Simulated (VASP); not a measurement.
A periodic (110) film of AlP (zinc blende; a bulk cell without vacuum) under uniaxial in-plane strain along [001], the other in-plane axis held fixed, normal axis and ions relaxed with LDA. Gaps from mBJ in VASP (PAW), over mesh and path in the film cell's folded zone.

| strain (%) | gap (eV) |
|---|---|
| -1 | 2.257 |
| +1 | 2.337 |

Q: Take the line through the two rows and predict the gap at -2 %.

A: The slope is 0.040 eV per cent, which gives 2.297 + (0.040)(-2) = 2.22 eV. The run gave 2.16 eV, -0.06 eV from the line, so the dependence isn't linear over this range; another valley or band may have taken over.

The compound is AlP in the zinc blende structure.
